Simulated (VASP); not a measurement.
Method: PBE GGA, VASP's PBE PAW potentials (set 64) (plane waves; VASP).

The input files of a VASP run:

### INCAR
```
SYSTEM = TiAl3
PREC = Accurate
ENCUT = 300
EDIFF = 1E-8
NELM = 100
ALGO = Normal
LREAL = .FALSE.
LASPH = .TRUE.
ISMEAR = -1
SIGMA = 0.1
GGA = PE
LMAXMIX = 4
LWAVE = .FALSE.
LCHARG = .FALSE.
ISIF = 2
LEPSILON = .FALSE.
IBRION = 8
NSW = 1
```

POSCAR:
```
TiAl3
4.3675680
 -0.4464498320   0.4464498320   1.0000000000
  0.4464498320  -0.4464498320   1.0000000000
  0.4464498320   0.4464498320  -1.0000000000
Ti Al
1 3
Cartesian
  0.0000000000   0.0000000000   0.0000000000
  0.0000000000   0.0000000000   1.0000000000
 -0.0000000000   0.4464498320   0.5000000000
  0.4464498320   0.0000000000   0.5000000000
```

### KPOINTS
```
Automatic mesh
0
G
  8 8 8
0 0 0
```

POTCAR, in this order: Ti_sv Al (PBE.64 set). Program: vasp_std.

The run wrote:

OSZICAR:
```
...
 Linear response progress:
  Degree of freedom:   2/  6
       N       E                     dE             d eps       ncg     rms          rms(c)
RMM:   1    -0.755169826584E+00   -0.75517E+00    0.16815E+01  1719   0.166E+02
RMM:   2    -0.657321617605E+00    0.97848E-01   -0.56188E-01  2745   0.632E+00    0.171E-01
RMM:   3    -0.656124966276E+00    0.11967E-02   -0.32452E-02  3099   0.138E+00    0.740E-02
RMM:   4    -0.657020404191E+00   -0.89544E-03   -0.18601E-02  3634   0.570E-01    0.309E-02
RMM:   5    -0.657885481278E+00   -0.86508E-03   -0.51507E-04  3605   0.139E-01    0.131E-02
RMM:   6    -0.658229390383E+00   -0.34391E-03   -0.19733E-04  3635   0.622E-02    0.476E-03
RMM:   7    -0.658322026559E+00   -0.92636E-04   -0.26687E-05  3710   0.211E-02    0.159E-03
RMM:   8    -0.658374724391E+00   -0.52698E-04   -0.12568E-05  3771   0.101E-02    0.420E-04
RMM:   9    -0.658379416259E+00   -0.46919E-05   -0.78483E-06  4091   0.475E-03    0.231E-04
RMM:  10    -0.658379789423E+00   -0.37316E-06   -0.62396E-06  3895   0.296E-03    0.797E-05
RMM:  11    -0.658378213753E+00    0.15757E-05   -0.53736E-06  4170   0.207E-03    0.388E-05
RMM:  12    -0.658378178575E+00    0.35178E-07   -0.51511E-06  3820   0.167E-03    0.201E-05
RMM:  13    -0.658378845947E+00   -0.66737E-06   -0.46291E-06  4126   0.141E-03    0.549E-06
RMM:  14    -0.658378929255E+00   -0.83308E-07   -0.43659E-06  4179   0.123E-03    0.667E-06
RMM:  15    -0.658378904051E+00    0.25204E-07   -0.40978E-06  4067   0.112E-03    0.143E-05
RMM:  16    -0.658378946963E+00   -0.42912E-07   -0.38545E-06  3893   0.104E-03    0.154E-05
RMM:  17    -0.658379008723E+00   -0.61760E-07   -0.36589E-06  3782   0.973E-04    0.177E-05
RMM:  18    -0.658379065192E+00   -0.56469E-07   -0.34856E-06  3639   0.919E-04    0.191E-05
RMM:  19    -0.658379079587E+00   -0.14395E-07   -0.32827E-06  3362   0.871E-04    0.250E-05
RMM:  20    -0.658379137551E+00   -0.57964E-07   -0.31130E-06  3300   0.835E-04    0.239E-05
RMM:  21    -0.658379178698E+00   -0.41147E-07   -0.29627E-06  3395   0.796E-04    0.231E-05
RMM:  22    -0.658379200343E+00   -0.21645E-07   -0.27974E-06  3538   0.754E-04    0.260E-05
 Linear response progress:
  Degree of freedom:   3/  6
       N       E                     dE             d eps       ncg     rms          rms(c)
RMM:   1    -0.862624127447E-02   -0.86262E-02    0.32104E-03  4733   0.135E+00
RMM:   2    -0.714831382578E-02    0.14779E-02   -0.19819E-03  5458   0.261E-01    0.417E-02
RMM:   3    -0.720688960534E-02   -0.58576E-04   -0.38779E-04  5783   0.112E-01    0.247E-02
RMM:   4    -0.732426001211E-02   -0.11737E-03   -0.11699E-04  5715   0.602E-02    0.675E-03
RMM:   5    -0.732964827248E-02   -0.53883E-05   -0.15290E-05  6253   0.219E-02    0.364E-03
RMM:   6    -0.734081378804E-02   -0.11166E-04   -0.25518E-06  6439   0.899E-03    0.589E-04
RMM:   7    -0.734168659754E-02   -0.87281E-06   -0.72863E-07  6542   0.354E-03    0.272E-04
RMM:   8    -0.734181607121E-02   -0.12947E-06   -0.21048E-07  6417   0.157E-03    0.164E-04
RMM:   9    -0.734186162791E-02   -0.45557E-07   -0.72558E-08  6946   0.692E-04    0.102E-04
RMM:  10    -0.734191093436E-02   -0.49306E-07   -0.82669E-08  6493   0.367E-04    0.151E-05
RMM:  11    -0.734185513585E-02    0.55799E-07   -0.38505E-08  6774   0.187E-04    0.560E-06
RMM:  12    -0.734189587922E-02   -0.40743E-07   -0.34145E-08  6628   0.107E-04    0.398E-06
RMM:  13    -0.734188262744E-02    0.13252E-07   -0.73625E-09  6733   0.607E-05    0.123E-06
RMM:  14    -0.734188680184E-02   -0.41744E-08   -0.11213E-08  6943   0.368E-05    0.821E-07
 Linear response progress:
  Degree of freedom:   4/  6
       N       E                     dE             d eps       ncg     rms          rms(c)
RMM:   1    -0.977555933325E-02   -0.97756E-02    0.11875E-02  3689   0.738E-01
RMM:   2    -0.786242072592E-02    0.19131E-02   -0.16907E-03  3575   0.201E-01    0.408E-02
RMM:   3    -0.782908246730E-02    0.33338E-04   -0.50862E-04  3466   0.972E-02    0.201E-02
RMM:   4    -0.785555560978E-02   -0.26473E-04   -0.15550E-04  3472   0.496E-02    0.702E-03
RMM:   5    -0.784345422565E-02    0.12101E-04   -0.24905E-05  3557   0.208E-02    0.216E-03
RMM:   6    -0.784401833684E-02   -0.56411E-06   -0.78448E-06  3782   0.836E-03    0.477E-04
RMM:   7    -0.784222168490E-02    0.17967E-05   -0.28837E-06  3836   0.383E-03    0.215E-04
RMM:   8    -0.784213180760E-02    0.89877E-07   -0.78243E-07  3914   0.189E-03    0.102E-04
RMM:   9    -0.784237856588E-02   -0.24676E-06   -0.81531E-08  4165   0.941E-04    0.408E-05
RMM:  10    -0.784245274858E-02   -0.74183E-07    0.11886E-08  4189   0.474E-04    0.173E-05
RMM:  11    -0.784244709357E-02    0.56550E-08    0.79088E-08  3982   0.275E-04    0.960E-06
 Linear response progress:
  Degree of freedom:   5/  6
       N       E                     dE             d eps       ncg     rms          rms(c)
RMM:   1    -0.824850148975E-02   -0.82485E-02    0.20568E-03  9476   0.712E-01
RMM:   2    -0.701590593196E-02    0.12326E-02   -0.13380E-03  9195   0.191E-01    0.543E-02
RMM:   3    -0.701666917961E-02   -0.76325E-06   -0.31802E-04  8721   0.880E-02    0.265E-02
RMM:   4    -0.712801166175E-02   -0.11134E-03   -0.15449E-04  8635   0.558E-02    0.728E-03
RMM:   5    -0.712353191239E-02    0.44797E-05   -0.18427E-05  9826   0.213E-02    0.248E-03
RMM:   6    -0.713212768041E-02   -0.85958E-05   -0.45421E-06 10480   0.799E-03    0.640E-04
RMM:   7    -0.713072308423E-02    0.14046E-05   -0.13808E-06 10460   0.333E-03    0.171E-04
RMM:   8    -0.713110057839E-02   -0.37749E-06   -0.20099E-07 10552   0.151E-03    0.990E-05
RMM:   9    -0.713129695107E-02   -0.19637E-06    0.48717E-07 10793   0.774E-04    0.569E-05
RMM:  10    -0.713142752596E-02   -0.13057E-06    0.80878E-08 10470   0.436E-04    0.143E-05
RMM:  11    -0.713142111672E-02    0.64092E-08    0.35234E-07 10730   0.253E-04    0.112E-05
RMM:  12    -0.713143255493E-02   -0.11438E-07    0.77600E-08 10987   0.154E-04    0.736E-06
RMM:  13    -0.713143401598E-02   -0.14611E-08    0.17278E-07 10435   0.100E-04    0.405E-06
RMM:  14    -0.713144560754E-02   -0.11592E-07    0.55676E-08 10412   0.674E-05    0.226E-06
RMM:  15    -0.713144751394E-02   -0.19064E-08    0.79874E-08 10864   0.469E-05    0.121E-06
 Linear response progress:
  Degree of freedom:   6/  6
       N       E                     dE             d eps       ncg     rms          rms(c)
RMM:   1    -0.101846851031E-01   -0.10185E-01    0.10290E-02  5482   0.123E+00
RMM:   2    -0.827096424388E-02    0.19137E-02   -0.19408E-03  5837   0.267E-01    0.525E-02
RMM:   3    -0.824716737596E-02    0.23797E-04   -0.52366E-04  5842   0.133E-01    0.274E-02
RMM:   4    -0.832514719358E-02   -0.77980E-04   -0.17210E-04  5948   0.683E-02    0.930E-03
RMM:   5    -0.832645316835E-02   -0.13060E-05   -0.20310E-05  6123   0.279E-02    0.370E-03
RMM:   6    -0.833643465848E-02   -0.99815E-05   -0.45535E-06  6544   0.121E-02    0.877E-04
RMM:   7    -0.833567769454E-02    0.75696E-06   -0.10342E-06  6470   0.471E-03    0.405E-04
RMM:   8    -0.833566686635E-02    0.10828E-07   -0.47179E-07  6377   0.224E-03    0.213E-04
RMM:   9    -0.833592418254E-02   -0.25732E-06   -0.32840E-07  6797   0.105E-03    0.816E-05
RMM:  10    -0.833593726182E-02   -0.13079E-07   -0.10072E-07  6587   0.519E-04    0.376E-05
RMM:  11    -0.833597494356E-02   -0.37682E-07   -0.86193E-08  6779   0.268E-04    0.887E-06
RMM:  12    -0.833596750208E-02    0.74415E-08   -0.53760E-08  6810   0.145E-04    0.786E-06
 Linear response finished
```

OUTCAR:
```
------------------------ aborting loop because EDIFF is reached ----------------------------------------

   1 f  =    9.639088 THz    60.564177 2PiTHz  321.525374 cm-1    39.864048 meV
             X         Y         Z           dx          dy          dz
      0.000000  0.000000  0.000000     0.245402    0.545241    0.000000
      0.000000  0.000000  4.367568    -0.328975   -0.730926    0.000000
     -0.000000  1.949900  2.183784     0.001062    0.002360   -0.000000
      1.949900 -0.000000  2.183784     0.001062    0.002360   -0.000000

   2 f  =    9.639088 THz    60.564177 2PiTHz  321.525374 cm-1    39.864048 meV
             X         Y         Z           dx          dy          dz
      0.000000  0.000000  0.000000    -0.545241    0.245402    0.000000
      0.000000  0.000000  4.367568     0.730926   -0.328975   -0.000000
     -0.000000  1.949900  2.183784    -0.002360    0.001062   -0.000000
      1.949900 -0.000000  2.183784    -0.002360    0.001062   -0.000000

   3 f  =    9.267578 THz    58.229909 2PiTHz  309.133122 cm-1    38.327605 meV
             X         Y         Z           dx          dy          dz
      0.000000  0.000000  0.000000    -0.000000   -0.000000   -0.000000
      0.000000  0.000000  4.367568     0.000000    0.000000   -0.000000
     -0.000000  1.949900  2.183784     0.521446    0.477592    0.000000
      1.949900 -0.000000  2.183784    -0.521446   -0.477592    0.000000

   4 f  =    9.267578 THz    58.229909 2PiTHz  309.133122 cm-1    38.327605 meV
             X         Y         Z           dx          dy          dz
      0.000000  0.000000  0.000000     0.000000   -0.000000    0.000000
      0.000000  0.000000  4.367568     0.000000    0.000000    0.000000
     -0.000000  1.949900  2.183784    -0.477592    0.521446   -0.000000
      1.949900 -0.000000  2.183784     0.477592   -0.521446   -0.000000

   5 f  =    8.891712 THz    55.868275 2PiTHz  296.595593 cm-1    36.773150 meV
             X         Y         Z           dx          dy          dz
      0.000000  0.000000  0.000000    -0.000000   -0.000000    0.538776
      0.000000  0.000000  4.367568    -0.000000    0.000000    0.359870
     -0.000000  1.949900  2.183784     0.000000   -0.000000   -0.538616
      1.949900 -0.000000  2.183784    -0.000000    0.000000   -0.538616

   6 f  =    7.122297 THz    44.750710 2PiTHz  237.574245 cm-1    29.455439 meV
             X         Y         Z           dx          dy          dz
      0.000000  0.000000  0.000000    -0.000000    0.000000   -0.000000
      0.000000  0.000000  4.367568    -0.000000    0.000000   -0.000000
     -0.000000  1.949900  2.183784     0.000000   -0.000000   -0.707107
      1.949900 -0.000000  2.183784     0.000000   -0.000000    0.707107

   7 f  =    6.156639 THz    38.683305 2PiTHz  205.363378 cm-1    25.461802 meV
             X         Y         Z           dx          dy          dz
      0.000000  0.000000  0.000000    -0.514459   -0.079872    0.000000
      0.000000  0.000000  4.367568    -0.380326   -0.059047   -0.000000
     -0.000000  1.949900  2.183784     0.532516    0.082675    0.000000
      1.949900 -0.000000  2.183784     0.532516    0.082675   -0.000000

   8 f  =    6.156639 THz    38.683305 2PiTHz  205.363378 cm-1    25.461802 meV
             X         Y         Z           dx          dy          dz
      0.000000  0.000000  0.000000     0.079872   -0.514459    0.000000
      0.000000  0.000000  4.367568     0.059047   -0.380326   -0.000000
     -0.000000  1.949900  2.183784    -0.082675    0.532516   -0.000000
      1.949900 -0.000000  2.183784    -0.082675    0.532516    0.000000

   9 f  =    5.472832 THz    34.386820 2PiTHz  182.554038 cm-1    22.633806 meV
             X         Y         Z           dx          dy          dz
      0.000000  0.000000  0.000000     0.000000   -0.000000   -0.582198
      0.000000  0.000000  4.367568     0.000000   -0.000000    0.812568
     -0.000000  1.949900  2.183784    -0.000000    0.000000   -0.019732
      1.949900 -0.000000  2.183784    -0.000000    0.000000   -0.019732

  10 f/i=    0.001885 THz     0.011841 2PiTHz    0.062861 cm-1     0.007794 meV
             X         Y         Z           dx          dy          dz
      0.000000  0.000000  0.000000    -0.456859   -0.403389   -0.000000
      0.000000  0.000000  4.367568    -0.343014   -0.302869   -0.000000
     -0.000000  1.949900  2.183784    -0.343175   -0.303011   -0.000000
      1.949900 -0.000000  2.183784    -0.343175   -0.303011   -0.000000

  11 f/i=    0.001885 THz     0.011841 2PiTHz    0.062861 cm-1     0.007794 meV
             X         Y         Z           dx          dy          dz
      0.000000  0.000000  0.000000     0.403389   -0.456859   -0.000000
      0.000000  0.000000  4.367568     0.302869   -0.343014   -0.000000
     -0.000000  1.949900  2.183784     0.303011   -0.343175   -0.000000
      1.949900 -0.000000  2.183784     0.303011   -0.343175   -0.000000

  12 f/i=    0.006336 THz     0.039807 2PiTHz    0.211330 cm-1     0.026202 meV
             X         Y         Z           dx          dy          dz
      0.000000  0.000000  0.000000     0.000000   -0.000000    0.608906
      0.000000  0.000000  4.367568     0.000000   -0.000000    0.458505
     -0.000000  1.949900  2.183784     0.000000   -0.000000    0.457716
      1.949900 -0.000000  2.183784     0.000000   -0.000000    0.457716

 ELASTIC MODULI CONTR FROM IONIC RELAXATION (kBar)
 Direction    XX          YY          ZZ          XY          YZ          ZX
 --------------------------------------------------------------------------------
 XX          -2.1459      2.1459      0.0000      0.0000     -0.0000     -0.0000
 YY           2.1459     -2.1459      0.0000      0.0000      0.0000      0.0000
 ZZ           0.0000      0.0000      0.0000      0.0000      0.0000      0.0000
 XY           0.0000      0.0000      0.0000      0.0000      0.0000      0.0000
 YZ          -0.0000      0.0000      0.0000      0.0000    -15.8252      0.0000
 ZX          -0.0000      0.0000      0.0000      0.0000      0.0000    -17.4055
 --------------------------------------------------------------------------------
```
(Selected blocks of OUTCAR.)

At this cut-off the stress carries a Pulay error, which pulls relaxed volumes low.

The structure comes from a computed database's TiAl3 entry; how it stands against other phases isn't given here. The cell was not relaxed at this level: it is stretched, with a computed pressure of about -4 GPa, so the phonon frequencies come out generally lower than at the equilibrium volume. In this tetragonal crystal the YZ and ZX ionic terms of the elastic moduli must be equal by symmetry; the difference between them here is numerical error. The run is one of a series of settings (EDIFF = 1E-8, IBRION = 8, LEPSILON = .FALSE., NSW = 1 against the base run), some of them coarse on purpose. The electron count is odd and the run is not spin-polarised, which forces a metal.
